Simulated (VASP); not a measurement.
# Nb in VASP: notebook

Runs on Nb. Level: PBE. Tasks: single point.

Program: VASP 6.6.1. These are calculated values, not measurements. Logs are shortened: lines on timing, memory, paths and dates and some standing lists are left out, and cuts for length are marked.

**1. The slab as given**

The cell holds a slab with vacuum, 1 atom: a = 2.976 Å, b = 2.976 Å, c = 14.000 Å, α = 90.00°, β = 90.00°, γ = 120.00°.

The cell was built by a generator and needn't be a form met in nature.

**2. Single point, PBE**

The input, INCAR:

```
PREC = Accurate
ENCUT = 520
EDIFF = 1E-7
ISMEAR = -1
SIGMA = 0.05
LREAL = F
LASPH = T
NELM = 80
ALGO = Normal
ISIF = 2
LWAVE = F
LCHARG = F
GGA = PE
NBANDS = 12
```

The input, KPOINTS:

```
regular mesh
0
Gamma
  9 9 1
```

The input, POSCAR:

```
Nb
1.0
    2.9755059000      0.0000000000      0.0000000000
   -1.4877529500      2.5768637300      0.0000000000
    0.0000000000      0.0000000000     14.0000000000
Nb
1
Direct
    0.0000000000      0.0000000000      0.5000000000
```

Potentials or basis: VASP PAW PBE potentials, release 64 (Nb_sv).

The run is started by

```sh
$ cat potpaw_PBE.64/Nb_sv/POTCAR > POTCAR
$ mpirun -np 1 vasp_std > vasp.out
```

OUTCAR:

```text
PREC = Accurate
   ENCUT = 520
   EDIFF = 1E-7
   ISMEAR = -1
   LREAL = F
   LASPH = T
   NELM = 80
   ISIF = 2
   GGA = PE

 ion  position               nearest neighbor table
   1  0.000  0.000  0.500-

  LATTYP: Found a hexagonal cell.
 ALAT       =     2.9755059000
 C/A-ratio  =     4.7050822517

  Lattice vectors:

 A1 = (   2.9755059000,   0.0000000000,   0.0000000000)
 A2 = (  -1.4877529500,   2.5768637300,   0.0000000000)
 A3 = (   0.0000000000,   0.0000000000,  14.0000000000)

Analysis of symmetry for initial positions (statically):
=====================================================================
 Subroutine PRICEL returns:
 Original cell was already a primitive cell.

 Routine SETGRP: Setting up the symmetry group for a
 hexagonal supercell.

 Subroutine GETGRP returns: Found 24 space group operations
 (whereof 24 operations were pure point group operations)
 out of a pool of 24 trial point group operations.

The static configuration has the point symmetry D_6h.

Analysis of symmetry for dynamics (positions and initial velocities):
=====================================================================
 Subroutine PRICEL returns:
 Original cell was already a primitive cell.

 Routine SETGRP: Setting up the symmetry group for a
 hexagonal supercell.

 Subroutine GETGRP returns: Found 24 space group operations
 (whereof 24 operations were pure point group operations)
 out of a pool of 24 trial point group operations.

The dynamic configuration has the point symmetry D_6h.

 Subroutine INISYM returns: Found 24 space group operations
 (whereof 24 operations are pure point group operations),
 and found     1 'primitive' translations

----------------------------------------------------------------------------------------

                                     Primitive cell

  volume of cell :     107.3446

  direct lattice vectors                    reciprocal lattice vectors
     2.975505900  0.000000000  0.000000000     0.336077304  0.194034319  0.000000000
    -1.487752950  2.576863730  0.000000000     0.000000000  0.388068639  0.000000000
     0.000000000  0.000000000 14.000000000     0.000000000  0.000000000  0.071428571

  length of vectors
     2.975505900  2.975505927 14.000000000     0.388068642  0.388068639  0.071428571

  position of ions in fractional coordinates (direct lattice)
     0.000000000  0.000000000  0.500000000

  ion indices of the primitive-cell ions
   primitive index   ion index
                 1           1

----------------------------------------------------------------------------------------

 KPOINTS: regular mesh

Automatic generation of k-mesh.
 Grid dimensions read from file:
 generate k-points for:    9    9    1

 Generating k-lattice:

  Cartesian coordinates                     Fractional coordinates (reciprocal lattice)
     0.037341923  0.021559369  0.000000000     0.111111111 -0.000000000  0.000000000
     0.000000000  0.043118738  0.000000000     0.000000000  0.111111111  0.000000000
     0.000000000  0.000000000  0.071428571     0.000000000  0.000000000  1.000000000

  Length of vectors
     0.043118738  0.043118738  0.071428571

  Shift w.r.t. Gamma in fractional coordinates (k-lattice)
     0.000000000  0.000000000  0.000000000

 Subroutine IBZKPT returns following result:
 ===========================================

 Found     12 irreducible k-points:

 Following reciprocal coordinates:
            Coordinates               Weight
  0.000000  0.000000  0.000000      1.000000
  0.111111  0.000000  0.000000      6.000000
  0.222222  0.000000  0.000000      6.000000
  0.333333  0.000000  0.000000      6.000000
  0.444444  0.000000  0.000000      6.000000
  0.111111  0.111111  0.000000      6.000000
  0.222222  0.111111  0.000000     12.000000
  0.333333  0.111111  0.000000     12.000000
  0.444444  0.111111  0.000000      6.000000
  0.222222  0.222222  0.000000      6.000000
  0.333333  0.222222  0.000000     12.000000
  0.333333  0.333333  0.000000      2.000000
   k-points           NKPTS =     12   k-points in BZ     NKDIM =     12   number of bands    NBANDS=     12
   number of dos      NEDOS =    301   number of ions     NIONS =      1
   total plane-waves  NPLWV =  62208
   dimension x,y,z NGX =    24 NGY =   24 NGZ =  108
   dimension x,y,z NGXF=    48 NGYF=   48 NGZF=  216
   ions per type =               1
   NGX,Y,Z   is equivalent  to a cutoff of  13.41, 13.41, 12.82 a.u.
   NGXF,Y,Z  is equivalent  to a cutoff of  26.82, 26.82, 25.65 a.u.
 SYSTEM =  unknown system
   PREC   = accura    normal or accurate (medium, high low for compatibility)
   ISTART =      0    job   : 0-new  1-cont  2-samecut
   ICHARG =      2    charge: 1-file 2-atom 10-const
   ISPIN  =      1    spin polarized calculation?
   LNONCOLLINEAR =      F non collinear calculations
   LSORBIT =      F    spin-orbit coupling
   LASPH  =      T    aspherical Exc in radial PAW
   ENCUT  =  520.0 eV  38.22 Ry    6.18 a.u.   5.53  5.53 26.03*2*pi/ulx,y,z
   NELM   =     80;   NELMIN=  2; NELMDL= -5     # of ELM steps
   EDIFF  = 0.1E-06   stopping-criterion for ELM
   LREAL  =      F    real-space projection
   EDIFFG = 0.1E-05   stopping-criterion for IOM
   NSW    =      0    number of steps for IOM
   IBRION =     -1    ionic relax: 0-MD 1-quasi-New 2-CG
   NFREE  =      0    steps in history (QN), initial steepest desc. (CG)
   ISIF   =      2    stress and relaxation
   ISYM   =      2    0-nonsym 1-usesym 2-fastsym
   POTIM  = 0.5000    time-step for ionic-motion
   TEBEG  =    0.0;   TEEND  =   0.0 temperature during run
   PSTRESS=    0.0 pullay stress
   NELECT =      13.0000    total number of electrons
   NUPDOWN=      -1.0000    fix difference up-down
   EMIN   =  10.00;   EMAX   =-10.00  energy-range for DOS
   EFERMI =   0.00;   METHOD = LEGACY
   ISMEAR =    -1;   SIGMA  =   0.05  broadening in eV -4-tet -1-fermi 0-gaus
   EFERMI_NEDOS =   21; number of points for ismear=-14 and -15
   IALGO  =     38    algorithm
   IMIX   =      4    mixing-type and parameters
     AMIX     =   0.40;   BMIX     =  1.00
     AMIX_MAG =   1.60;   BMIX_MAG =  1.00
  volume/ion in A,a.u.               =     107.34       724.40
  Fermi-wavevector in a.u.,A,eV,Ry     =   0.809958  1.530599  8.925857  0.656032
  Thomas-Fermi vector in A             =   1.919045
   LORBIT       =      0    0 simple, 1 ext, 2 COOP (PROOUT), +10 PAW based schemes
   GGA     = PE    functional components
   LHFCALC =     F    Hartree Fock is set to
   AEXX    =    0.0000 exact exchange contribution
   IVDW    =     0    specifies the selected vdW correction
   LEPSILON=     F    determine dielectric tensor
   LRPA    =     F    only Hartree local field effects (RPA)
 non-spin polarized calculation
  energy-cutoff  :      520.00
  volume of cell :      107.34
 maximum number of plane-waves:      2933
 NGX is ok and might be reduce to    24
   NGX = 11   NGY = 11   NGZ = 53

 number of electron      12.9999999 magnetization

 Free energy of the ion-electron system (eV)
  ---------------------------------------------------
  ext. energy  EPLUGINS =         0.00000000
  ---------------------------------------------------
  free energy    TOTEN  =        -7.69983169 eV

  energy without entropy =       -7.69270062  energy(sigma->0) =       -7.69626615

 E-fermi :  -1.7239     XC(G=0):  -3.6167

 val. band max:       -1.8478141972   @ k =   0.1111   0.1111   0.0000
 cond. band min:      -1.6415089188   @ k =   0.2222   0.0000   0.0000
 fundamental gap:      0.2063052784
 Fermi energy:        -1.7239326596

 k-point     1 :       0.0000    0.0000    0.0000
  band No.  band energies     occupation
      1     -56.8350      2.00000
      2     -33.0694      2.00000
      3     -32.2529      2.00000
      4     -32.2529      2.00000
      5      -5.9051      2.00000
      6      -2.4835      2.00000
      7      -1.2012      0.00006
      8      -1.2012      0.00006
      9      -1.0759      0.00000
     10       1.1207      0.00000
     11       1.1207      0.00000
     12       2.4607      0.00000

 k-point     2 :       0.1111    0.0000    0.0000
  band No.  band energies     occupation
      1     -56.8203      2.00000
      2     -33.0542      2.00000
      3     -32.3620      2.00000
      4     -32.2778      2.00000
      5      -5.4734      2.00000
      6      -2.2970      1.99998
      7      -1.5273      0.03845
      8      -1.3756      0.00188
      9      -0.8454      0.00000
     10       1.0132      0.00000
     11       1.2558      0.00000
     12       2.7258      0.00000

 k-point     3 :       0.2222    0.0000    0.0000
  band No.  band energies     occupation
      1     -56.7829      2.00000
      2     -33.0155      2.00000
      3     -32.6320      2.00000
      4     -32.3402      2.00000
      5      -4.4738      2.00000
      6      -2.0986      1.99889
      7      -2.0657      1.99785
      8      -1.6415      0.32263
      9       0.1586      0.00000
     10       0.7539      0.00000
     11       1.8672      0.00000
     12       3.5171      0.00000
[... 106 lines left out ...]
 k-point    11 :       0.3333    0.2222    0.0000
  band No.  band energies     occupation
      1     -56.6995      2.00000
      2     -33.0091      2.00000
      3     -32.9293      2.00000
      4     -32.6810      2.00000
      5      -3.0008      2.00000
      6      -2.6464      2.00000
      7      -1.2094      0.00007
      8      -1.0671      0.00000
      9      -0.3283      0.00000
     10       4.6305      0.00000
     11       5.5501      0.00000
     12       6.6291      0.00000

 k-point    12 :       0.3333    0.3333    0.0000
  band No.  band energies     occupation
      1     -56.6920      2.00000
      2     -32.9215      2.00000
      3     -32.8786      2.00000
      4     -32.8786      2.00000
      5      -2.0153      1.99412
      6      -2.0153      1.99412
      7      -1.9669      1.98461
      8      -1.9669      1.98461
      9      -0.1930      0.00000
     10       5.9849      0.00000
     11       6.4017      0.00000
     12       6.4017      0.00000

------------------------ aborting loop because EDIFF is reached ----------------------------------------

  FORCE on cell =-STRESS in cart. coord.  units (eV):
  Direction    XX          YY          ZZ          XY          YZ          ZX
  --------------------------------------------------------------------------------------
  -------------------------------------------------------------------------------------
  Total       -4.5213114     -4.5213115     -0.0116532      0.0000000      0.0000000     -0.0000000
  in kB      -67.4830489    -67.4830506     -0.1739307      0.0000000      0.0000000     -0.0000000
  external PRESSURE =     -45.0466767 kB  Pullay stress =       0.0000000 kB

 VOLUME and BASIS-vectors are now :
 -----------------------------------------------------------------------------
  energy-cutoff  :      520.00
  volume of cell :      107.34
      direct lattice vectors                 reciprocal lattice vectors
     2.975505900  0.000000000  0.000000000     0.336077304  0.194034319  0.000000000
    -1.487752950  2.576863730  0.000000000     0.000000000  0.388068639  0.000000000
     0.000000000  0.000000000 14.000000000     0.000000000  0.000000000  0.071428571

 POSITION                                       TOTAL-FORCE (eV/Angst)
 -----------------------------------------------------------------------------------
      0.00000      0.00000      7.00000         0.000000      0.000000      0.000000
 -----------------------------------------------------------------------------------
    total drift:                                0.000000      0.000000      0.000000

  FREE ENERGIE OF THE ION-ELECTRON SYSTEM (eV)
  ---------------------------------------------------
  free  energy   TOTEN  =        -7.6998316878 eV

  energy  without entropy=       -7.6927006216  energy(sigma->0) =       -7.69626615
```

Wall time 34 s (1 thread of AMD EPYC 7R43 (Zen 3), shared host); peak memory 0.19 GiB.

What came out:

| Item | Value |
| --- | --- |
| Free energy | -7.6998 eV |
| Band gap on the k mesh | none (metal or under the smearing width) |

**3. Single point, PBE, collinear spin, typed start**

This run uses another cell than the first one, of 98.21 Å³/atom, 0.915 times its volume.

The input, INCAR:

```
PREC     = Accurate       # precision mode
ENCUT    = 520            # plane-wave cutoff, eV
EDIFF    = 1E-7           # SCF threshold, eV
ISMEAR   = -1             # smearing method
SIGMA    = 0.05           # smearing width, eV
LREAL    = False          # projectors in reciprocal space
LASPH    = True           # aspherical terms in the spheres
NELM     = 150            # most SCF steps
ALGO     = Normal         # electronic algorithm
ISIF     = 2              # what is computed and relaxed
LWAVE    = False          # write WAVECAR
LCHARG   = False          # write CHGCAR
ISPIN    = 2              # spin polarisation
MAGMOM   = 1              # initial moments
LORBIT   = 11             # projections on sites
LMAXMIX  = 4              # l up to which the mixer works
GGA      = PE             # functional
NBANDS   = 16             # bands
```

The input, KPOINTS:

```
Automatic mesh
0
Gamma
  9 9 1
```

The input, POSCAR:

```
Nb
1.0
    2.8460735200      0.0000000000      0.0000000000
   -1.4230367600      2.4647720000      0.0000000000
    0.0000000000      0.0000000000     14.0000000000
Nb
1
Direct
    0.0000000000      0.0000000000      0.5000000000
```

Potentials or basis: VASP PAW PBE potentials, release 64 (Nb_sv).

The run is started by

```sh
$ cat potpaw_PBE.64/Nb_sv/POTCAR > POTCAR
$ mpirun -np 1 vasp_std > vasp.out
```

Run time: 2.7 min. Hardware: 1 thread of AMD EPYC 7R43 (Zen 3), shared host; peak memory 0.25 GiB.

The run converged. Its results:

```
Free energy                                           : -8.0183 eV
Band gap on the k mesh                                : none (metal or under the smearing width)
Net moment                                            : 0.00 μB per cell
Valence electrons inside the program's atomic spheres : Nb 10.65
```

Levels at points of the mesh, in eV from the Fermi level:
Spin up:
| k point | band 3 | band 4 | band 5 | band 6 | band 7 | band 8 | band 9 | band 10 |
| --- | --- | --- | --- | --- | --- | --- | --- | --- |
| (0.00, 0.00, 0.00) | -30.15 | -30.15 | -4.32 | -0.96 | 0.59 | 0.59 | 0.61 | 3.45 |
Spin down:
```
           k point  band 2  band 3  band 4  band 5  band 6  band 7  band 8  band 9  band 10  band 11
(0.00, 0.00, 0.00)  -31.18  -30.15  -30.15   -4.32   -0.96    0.59    0.59    0.61     3.45     3.45
```

(Part 1 of 2 ends here.)
